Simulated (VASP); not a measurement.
Method: PBE GGA with D3 dispersion (zero damping), VASP's PBE PAW potentials (set 64) (plane waves; VASP).

The input files of a VASP run:

POSCAR:
```
Cs
5.2827550
 -0.5773502652   0.5773502652   0.5773502652
  0.5773502652  -0.5773502652   0.5773502652
  0.5773502652   0.5773502652  -0.5773502652
Cs
1
direct
  0.0000000000   0.0000000000   0.0000000000
```

File KPOINTS:
```
k-points along high-symmetry lines
15
Line-mode
Reciprocal
  0.000000   0.000000   0.000000 ! GAMMA
  0.500000  -0.500000   0.500000 ! H

  0.500000  -0.500000   0.500000 ! H
 -0.000000   0.000000   0.500000 ! N

 -0.000000   0.000000   0.500000 ! N
  0.000000   0.000000   0.000000 ! GAMMA

  0.000000   0.000000   0.000000 ! GAMMA
  0.250000   0.250000   0.250000 ! P

  0.250000   0.250000   0.250000 ! P
  0.500000  -0.500000   0.500000 ! H

  0.250000   0.250000   0.250000 ! P
 -0.000000   0.000000   0.500000 ! N
```

**INCAR**
```
ALGO = Normal
EDIFF = 1E-7
ENCUT = 520
GGA = PE
ICHARG = 11
ISMEAR = 0
IVDW = 11
LASPH = .True.
LCHARG = .False.
LMAXMIX = 4
LORBIT = 11
LREAL = .False.
LWAVE = .False.
NELM = 100
PREC = Accurate
SIGMA = 0.05
SYSTEM = Cs
```

POTCAR, in this order: Cs_sv (PBE.64 set). Program: vasp_std. Read from the step before: CHGCAR.

What VASP printed:

**OSZICAR**
```
       N       E                     dE             d eps       ncg     rms          rms(c)
DAV:   1     0.543332855940E+02    0.54333E+02   -0.29638E+03  1440   0.779E+02
DAV:   2     0.340349050965E+01   -0.50930E+02   -0.50045E+02  2008   0.121E+02
DAV:   3    -0.968751807204E+00   -0.43722E+01   -0.43715E+01  1464   0.445E+01
DAV:   4    -0.102421834616E+01   -0.55467E-01   -0.55464E-01  2640   0.598E+00
DAV:   5    -0.102426299323E+01   -0.44647E-04   -0.44647E-04  1848   0.107E-01
DAV:   6    -0.102426307037E+01   -0.77148E-07   -0.77186E-07  2616   0.409E-03
   1 F= -.11360858E+01 E0= -.11357049E+01  d E =-.761861E-03
```

File OUTCAR:
```
 val. band max:        0.6478829206   @ k =   0.1071  -0.1071   0.5000

 cond. band min:       0.7094262038   @ k =   0.0893   0.0893   0.4107



 k-point     1 :       0.0000    0.0000    0.0000
  band No.  band energies     occupation
      1     -23.3643      2.00000
      2     -10.1052      2.00000
      3     -10.1052      2.00000
      4     -10.1052      2.00000
      5      -1.2048      2.00000
      6       2.9876      0.00000
      7       2.9876      0.00000
      8       2.9876      0.00000

 k-point     2 :       0.0357   -0.0357    0.0357
  band No.  band energies     occupation
      1     -23.3641      2.00000
      2     -10.1078      2.00000
      3     -10.1065      2.00000
      4     -10.1065      2.00000
      5      -1.1760      2.00000
      6       2.9669      0.00000
      7       2.9670      0.00000
      8       3.0037      0.00000

 k-point     3 :       0.0714   -0.0714    0.0714
  band No.  band energies     occupation
      1     -23.3636      2.00000
      2     -10.1150      2.00000
      3     -10.1100      2.00000
      4     -10.1100      2.00000
      5      -1.0904      2.00000
      6       2.9130      0.00000
      7       2.9130      0.00000
      8       3.0520      0.00000

 k-point     4 :       0.1071   -0.1071    0.1071
  band No.  band energies     occupation
      1     -23.3628      2.00000
      2     -10.1261      2.00000
      3     -10.1158      2.00000
      4     -10.1158      2.00000
      5      -0.9507      2.00000
      6       2.8442      0.00000
      7       2.8442      0.00000
      8       3.1322      0.00000

 k-point     5 :       0.1429   -0.1429    0.1429
  band No.  band energies     occupation
      1     -23.3617      2.00000
      2     -10.1397      2.00000
      3     -10.1236      2.00000
      4     -10.1236      2.00000
      5      -0.7613      2.00000
      6       2.7797      0.00000
      7       2.7797      0.00000
      8       2.8941      0.00000
...
```

The density is held fixed in this step, so its total energy and stress have no physical meaning. Unless said otherwise, spin-orbit coupling is left out, though it shifts the bands of the heavy elements here.

The crystal is Cs in the bcc structure, a metal: band 5 crosses the Fermi level. The "val. band max" and "cond. band min" lines differ only because the path is sampled at separate k-points, so they don't show a gap. The cell was not relaxed at this level.
